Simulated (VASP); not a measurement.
# NdTe (Pm-3m) in VASP: single point with PBE+U

Aim: the single point of NdTe with PBE+U.

Program: VASP 6.6.1. These are calculated values, not measurements. Logs are shortened: lines on timing, memory, paths and dates and some standing lists are left out, and cuts for length are marked.

**1. The cell of the first run**

Symmetry: Pm-3m, No. 221, cubic system. Conventional cell: a = 3.778 Å, b = 3.778 Å, c = 3.778 Å, α = 90.00°, β = 90.00°, γ = 90.00°. Nd (site symmetry m-3m) has 8 Te at 3.27 Å and 6 Nd at 3.78 Å within 4.3 Å. Te (site symmetry m-3m) has 8 Nd at 3.27 Å and 6 Te at 3.78 Å within 4.3 Å.

**2. Single point, PBE+U, collinear spin, ferromagnetic start**

The input, INCAR:

```
ALGO = Normal
EDIFF = 1E-6
ENCUT = 600
GGA = PE
GGA_COMPAT = False
ISIF = 2
ISMEAR = 0
ISPIN = 2
LASPH = True
LCHARG = True
LDAU = True
LDAUJ = 0 0
LDAUL = 3 -1
LDAUPRINT = 1
LDAUTYPE = 2
LDAUU = 5 0
LELF = True
LMAXMIX = 6
LORBIT = 11
LREAL = False
LVHAR = True
LWAVE = False
MAGMOM = 2 0
NBANDS = 21
NELM = 200
NUPDOWN = 2.0
PREC = Accurate
SIGMA = 0.05
```

The input, KPOINTS:

```
k-points
0
Gamma
  5 5 5
```

The input, POSCAR:

```
NdTe
1.0
    3.7784939200      0.0000000000      0.0000000000
    0.0000000000      3.7784939200      0.0000000000
    0.0000000000      0.0000000000      3.7784939200
Nd Te
1 1
Direct
    0.0000000000      0.0000000000      0.0000000000
    0.5000000000      0.5000000000      0.5000000000
```

Potentials or basis: VASP PAW PBE potentials, release 64 (Nd, Te).

The run is started by

```bash
> cat potpaw_PBE.64/Nd/POTCAR potpaw_PBE.64/Te/POTCAR > POTCAR
> mpirun -np 1 vasp_std > vasp.out
```

OUTCAR:

```text
EDIFF = 1E-6
   ENCUT = 600
   GGA = PE
   ISIF = 2
   ISMEAR = 0
   ISPIN = 2
   LASPH = True
   LORBIT = 11
   LREAL = False
   NELM = 200
   NUPDOWN = 2.0
   PREC = Accurate

 ion  position               nearest neighbor table
   1  0.000  0.000  0.000-   2 3.27   2 3.27   2 3.27   2 3.27   2 3.27   2 3.27   2 3.27   2 3.27

   2  0.500  0.500  0.500-   1 3.27   1 3.27   1 3.27   1 3.27   1 3.27   1 3.27   1 3.27   1 3.27

  LATTYP: Found a simple cubic cell.
 ALAT       =     3.7784939200

  Lattice vectors:

 A1 = (   3.7784939200,   0.0000000000,   0.0000000000)
 A2 = (   0.0000000000,   3.7784939200,   0.0000000000)
 A3 = (   0.0000000000,   0.0000000000,   3.7784939200)

Analysis of symmetry for initial positions (statically):
=====================================================================
 Subroutine PRICEL returns:
 Original cell was already a primitive cell.

 Routine SETGRP: Setting up the symmetry group for a
 simple cubic supercell.

 Subroutine GETGRP returns: Found 48 space group operations
 (whereof 48 operations were pure point group operations)
 out of a pool of 48 trial point group operations.

The static configuration has the point symmetry O_h .

Analysis of symmetry for dynamics (positions and initial velocities):
=====================================================================
 Subroutine PRICEL returns:
 Original cell was already a primitive cell.

 Routine SETGRP: Setting up the symmetry group for a
 simple cubic supercell.

 Subroutine GETGRP returns: Found 48 space group operations
 (whereof 48 operations were pure point group operations)
 out of a pool of 48 trial point group operations.

The dynamic configuration has the point symmetry O_h .

Analysis of structural, dynamic, and magnetic symmetry:
=====================================================================
 Subroutine PRICEL returns:
 Original cell was already a primitive cell.

 Routine SETGRP: Setting up the symmetry group for a
 simple cubic supercell.

 Subroutine GETGRP returns: Found 48 space group operations
 (whereof 48 operations were pure point group operations)
 out of a pool of 48 trial point group operations.

The overall configuration has the point symmetry O_h .

 Subroutine INISYM returns: Found 48 space group operations
 (whereof 48 operations are pure point group operations),
 and found     1 'primitive' translations

----------------------------------------------------------------------------------------

                                     Primitive cell

  volume of cell :      53.9456

  direct lattice vectors                    reciprocal lattice vectors
     3.778493920  0.000000000  0.000000000     0.264655712  0.000000000  0.000000000
     0.000000000  3.778493920  0.000000000     0.000000000  0.264655712  0.000000000
     0.000000000  0.000000000  3.778493920     0.000000000  0.000000000  0.264655712

  length of vectors
     3.778493920  3.778493920  3.778493920     0.264655712  0.264655712  0.264655712

  position of ions in fractional coordinates (direct lattice)
     0.000000000  0.000000000  0.000000000
     0.500000000  0.500000000  0.500000000

  ion indices of the primitive-cell ions
   primitive index   ion index
                 1           1
                 2           2

----------------------------------------------------------------------------------------

 KPOINTS: k-points

Automatic generation of k-mesh.
 Grid dimensions read from file:
 generate k-points for:    5    5    5

 Generating k-lattice:

  Cartesian coordinates                     Fractional coordinates (reciprocal lattice)
     0.052931142  0.000000000  0.000000000     0.200000000  0.000000000  0.000000000
     0.000000000  0.052931142  0.000000000     0.000000000  0.200000000  0.000000000
[... 56 lines left out ...]
   EMIN   =  10.00;   EMAX   =-10.00  energy-range for DOS
   EFERMI =   0.00;   METHOD = LEGACY
   ISMEAR =     0;   SIGMA  =   0.05  broadening in eV -4-tet -1-fermi 0-gaus
   EFERMI_NEDOS =   21; number of points for ismear=-14 and -15
   IALGO  =     38    algorithm
   IMIX   =      4    mixing-type and parameters
     AMIX     =   0.40;   BMIX     =  1.00
     AMIX_MAG =   1.60;   BMIX_MAG =  1.00
  volume/ion in A,a.u.               =      26.97       182.02
  Fermi-wavevector in a.u.,A,eV,Ry     =   1.176069  2.222448 18.818736  1.383138
  Thomas-Fermi vector in A             =   2.312439
   LORBIT       =     11    0 simple, 1 ext, 2 COOP (PROOUT), +10 PAW based schemes
 LDA+U is selected, type is set to LDAUTYPE =  2
   angular momentum for each species LDAUL =     3   -1
   U (eV)           for each species LDAUU =   5.0  0.0
   J (eV)           for each species LDAUJ =   0.0  0.0
   GGA     = PE    functional components
   LHFCALC =     F    Hartree Fock is set to
   AEXX    =    0.0000 exact exchange contribution
   IVDW    =     0    specifies the selected vdW correction
   LEPSILON=     F    determine dielectric tensor
   LRPA    =     F    only Hartree local field effects (RPA)
 spin polarized calculation
 Gauss-broadening in eV      SIGMA  =   0.05
  energy-cutoff  :      600.00
  volume of cell :       53.95
 maximum number of plane-waves:      1815
 NGX is ok and might be reduce to    30
   NGX = 15   NGY = 15   NGZ = 15

atom =   1  type =  1  l = 3

 onsite density matrix

spin component  1

  0.6110  0.0000  0.4712 -0.0000  0.0000  0.0000  0.0000
  0.0000  0.0611  0.0000 -0.0000  0.0000  0.0000 -0.0000
  0.4712  0.0000  0.3677  0.0000 -0.0000  0.0000  0.0000
 -0.0000 -0.0000  0.0000  0.9759  0.0000 -0.0000  0.0000
  0.0000  0.0000 -0.0000  0.0000  0.3677 -0.0000 -0.4712
  0.0000  0.0000  0.0000 -0.0000 -0.0000  0.0027 -0.0000
  0.0000 -0.0000  0.0000  0.0000 -0.4712 -0.0000  0.6110

spin component  2

  0.0053 -0.0000  0.0022 -0.0000 -0.0000 -0.0000  0.0000
 -0.0000  0.0161 -0.0000 -0.0000  0.0000 -0.0000 -0.0000
  0.0022 -0.0000  0.0041  0.0000 -0.0000  0.0000  0.0000
 -0.0000 -0.0000  0.0000  0.0070  0.0000  0.0000  0.0000
 -0.0000  0.0000 -0.0000  0.0000  0.0041 -0.0000 -0.0022
 -0.0000 -0.0000  0.0000  0.0000 -0.0000  0.0024 -0.0000
  0.0000 -0.0000  0.0000  0.0000 -0.0022 -0.0000  0.0053

 occupancies and eigenvectors

  o =  0.0024  v =  0.0000  0.0000  0.0000  0.0000  0.0000  0.0000  0.0000  0.0055  0.0000 -0.0071  0.0000 -0.7905  0.0007 -0.6123      0.0000  0.0000  0.0000  0.0000  0.0000  0.0000  0.0000  0.0000  0.0000  0.0000  0.0000  0.0000  0.0000  0.0000
  o =  0.0024  v =  0.0000  0.0000  0.0000  0.0000  0.0000  0.0000  0.0000  0.6123 -0.0000 -0.7905  0.0000  0.0071  0.0009  0.0055      0.0000  0.0000  0.0000  0.0000  0.0000  0.0000  0.0000  0.0000  0.0000  0.0000  0.0000  0.0000  0.0000  0.0000
  o =  0.0024  v =  0.0000  0.0000  0.0000  0.0000  0.0000  0.0000  0.0000 -0.0005  0.0000  0.0007 -0.0000  0.0005  1.0000  0.0004      0.0000  0.0000  0.0000  0.0000  0.0000  0.0000  0.0000  0.0000  0.0000  0.0000  0.0000  0.0000  0.0000  0.0000
  o =  0.0027  v = -0.6124  0.0000  0.7906  0.0000  0.0004 -0.0001  0.0003  0.0000  0.0000  0.0000  0.0000  0.0000  0.0000  0.0000      0.0000  0.0000  0.0000  0.0000  0.0000  0.0000  0.0000  0.0000  0.0000  0.0000  0.0000  0.0000  0.0000  0.0000
  o =  0.0027  v = -0.0003 -0.0000  0.0004  0.0000 -0.7537  0.3017 -0.5838  0.0000  0.0000  0.0000  0.0000  0.0000  0.0000  0.0000      0.0000  0.0000  0.0000  0.0000  0.0000  0.0000  0.0000  0.0000  0.0000  0.0000  0.0000  0.0000  0.0000  0.0000
  o =  0.0027  v =  0.0000  0.0000 -0.0000  0.0000  0.2385  0.9534  0.1848  0.0000  0.0000  0.0000  0.0000  0.0000  0.0000  0.0000      0.0000  0.0000  0.0000  0.0000  0.0000  0.0000  0.0000  0.0000  0.0000  0.0000  0.0000  0.0000  0.0000  0.0000
  o =  0.0070  v =  0.0000  0.0000  0.0000  0.0000  0.0000  0.0000  0.0000  0.7904  0.0000  0.6122  0.0002  0.0125  0.0000 -0.0161      0.0000  0.0000  0.0000  0.0000  0.0000  0.0000  0.0000  0.0000  0.0000  0.0000  0.0000  0.0000  0.0000  0.0000
  o =  0.0070  v =  0.0000  0.0000  0.0000  0.0000  0.0000  0.0000  0.0000  0.0161  0.0000  0.0125  0.0035 -0.6122  0.0000  0.7904      0.0000  0.0000  0.0000  0.0000  0.0000  0.0000  0.0000  0.0000  0.0000  0.0000  0.0000  0.0000  0.0000  0.0000
  o =  0.0070  v =  0.0000  0.0000  0.0000  0.0000  0.0000  0.0000  0.0000 -0.0002  0.0000 -0.0002  1.0000  0.0021  0.0000 -0.0028      0.0000  0.0000  0.0000  0.0000  0.0000  0.0000  0.0000  0.0000  0.0000  0.0000  0.0000  0.0000  0.0000  0.0000
  o =  0.0161  v =  0.0000  0.0000  0.0000  0.0000  0.0000  0.0000  0.0000  0.0000 -1.0000  0.0000  0.0000 -0.0000 -0.0000 -0.0000      0.0000  0.0000  0.0000  0.0000  0.0000  0.0000  0.0000  0.0000  0.0000  0.0000  0.0000  0.0000  0.0000  0.0000
  o =  0.0611  v =  0.0000  1.0000 -0.0000 -0.0000 -0.0000  0.0000 -0.0000  0.0000  0.0000  0.0000  0.0000  0.0000  0.0000  0.0000      0.0000  0.0000  0.0000  0.0000  0.0000  0.0000  0.0000  0.0000  0.0000  0.0000  0.0000  0.0000  0.0000  0.0000
  o =  0.9759  v =  0.0000 -0.0000 -0.0000  0.5621 -0.5065  0.0000  0.6539  0.0000  0.0000  0.0000  0.0000  0.0000  0.0000  0.0000      0.0000  0.0000  0.0000  0.0000  0.0000  0.0000  0.0000  0.0000  0.0000  0.0000  0.0000  0.0000  0.0000  0.0000
  o =  0.9759  v = -0.0000  0.0000  0.0000 -0.8271 -0.3442  0.0000  0.4444  0.0000  0.0000  0.0000  0.0000  0.0000  0.0000  0.0000      0.0000  0.0000  0.0000  0.0000  0.0000  0.0000  0.0000  0.0000  0.0000  0.0000  0.0000  0.0000  0.0000  0.0000
  o =  0.9759  v =  0.7906 -0.0000  0.6124 -0.0000 -0.0000  0.0000  0.0000  0.0000  0.0000  0.0000  0.0000  0.0000  0.0000  0.0000      0.0000  0.0000  0.0000  0.0000  0.0000  0.0000  0.0000  0.0000  0.0000  0.0000  0.0000  0.0000  0.0000  0.0000

 number of electron      20.0000015 magnetization       2.0000019

 Free energy of the ion-electron system (eV)
  ---------------------------------------------------
  ext. energy  EPLUGINS =         0.00000000
  ---------------------------------------------------
  free energy    TOTEN  =       -10.57880850 eV

  energy without entropy =      -10.57681443  energy(sigma->0) =      -10.57781147

 E-fermi :   8.6152     XC(G=0): -10.6242

 val. band max:        8.6096811848   @ k =   0.2000   0.2000   0.2000
 cond. band min:       7.2135447296   @ k =   0.0000   0.0000   0.0000
 fundamental gap:     -1.3961364553
 Fermi energy:         7.1684777305

 spin component 1

 k-point     1 :       0.0000    0.0000    0.0000
  band No.  band energies     occupation
      1     -30.2908      1.00000
      2     -11.1283      1.00000
      3     -11.1283      1.00000
      4     -11.1283      1.00000
      5      -4.5365      1.00000
      6       3.6764      1.00000
[... 229 lines left out ...]
     20      13.9723      0.00000
     21      14.7940      0.00000
 Fermi energy:         8.6152429539

 spin component 2

 k-point     1 :       0.0000    0.0000    0.0000
  band No.  band energies     occupation
      1     -29.1274      1.00000
      2     -10.4284      1.00000
      3     -10.4284      1.00000
      4     -10.4284      1.00000
      5      -4.6350      1.00000
      6       6.5783      1.00000
[... 229 lines left out ...]
     20      14.0970      0.00000
     21      14.8117      0.00000

------------------------ aborting loop because EDIFF is reached ----------------------------------------

  FORCE on cell =-STRESS in cart. coord.  units (eV):
  Direction    XX          YY          ZZ          XY          YZ          ZX
  --------------------------------------------------------------------------------------
  -------------------------------------------------------------------------------------
  Total        2.1990677      2.1990677      2.1990677      0.0000000      0.0000000     -0.0000000
  in kB       65.3120035     65.3120035     65.3120035      0.0000000      0.0000000     -0.0000000
  external PRESSURE =      65.3120035 kB  Pullay stress =       0.0000000 kB

 VOLUME and BASIS-vectors are now :
 -----------------------------------------------------------------------------
  energy-cutoff  :      600.00
  volume of cell :       53.95
      direct lattice vectors                 reciprocal lattice vectors
     3.778493920  0.000000000  0.000000000     0.264655712  0.000000000  0.000000000
     0.000000000  3.778493920  0.000000000     0.000000000  0.264655712  0.000000000
     0.000000000  0.000000000  3.778493920     0.000000000  0.000000000  0.264655712

 POSITION                                       TOTAL-FORCE (eV/Angst)
 -----------------------------------------------------------------------------------
      0.00000      0.00000      0.00000         0.000000      0.000000      0.000000
      1.88925      1.88925      1.88925         0.000000      0.000000      0.000000
 -----------------------------------------------------------------------------------
    total drift:                                0.000000     -0.000000     -0.000000

  FREE ENERGIE OF THE ION-ELECTRON SYSTEM (eV)
  ---------------------------------------------------
  free  energy   TOTEN  =       -10.5788085029 eV

  energy  without entropy=      -10.5768144305  energy(sigma->0) =      -10.57781147

 total charge

# of ion       s       p       d       f       tot
--------------------------------------------------
    1        1.975   5.348   0.655   3.038  11.016
    2        1.345   2.114   0.037   0.000   3.496
--------------------------------------------------
tot          3.320   7.462   0.691   3.038  14.512

 magnetization (x)

# of ion       s       p       d       f       tot
--------------------------------------------------
    1       -0.028  -0.126  -0.301   2.950   2.495
    2       -0.000  -0.005  -0.020   0.000  -0.025
--------------------------------------------------
tot         -0.028  -0.131  -0.321   2.950   2.470
```

Wall time 81 s (1 thread of Intel Xeon 8481C, shared host); peak memory 0.21 GiB.

Results:

| Quantity | Value |
| --- | --- |
| Free energy | -10.5788 eV |
| Pressure | 6.5 GPa |
| Net moment | 2.00 μB per cell |
| Site moments | Nd +2.50; Te -0.03 μB |
| Valence electrons inside the program's atomic spheres | Nd 11.02; Te 3.50 |

Eigenvalues of the final occupation matrices:
```csv
site,spin,trace,eigenvalues
site 1 f,1,3.00,0.00 0.00 0.00 0.06 0.98 0.98 0.98
site 1 f,2,0.04,0.00 0.00 0.00 0.01 0.01 0.01 0.02
```

Caveat: the magnetic or orbital state may not be the lowest; the cell stands under pressure; spin-orbit coupling is left out, which moves the levels of the heavy elements; the total moment is fixed, so each spin has its own Fermi level and the state may be an excited one. The state reached can hang on the start; a lower one may exist.
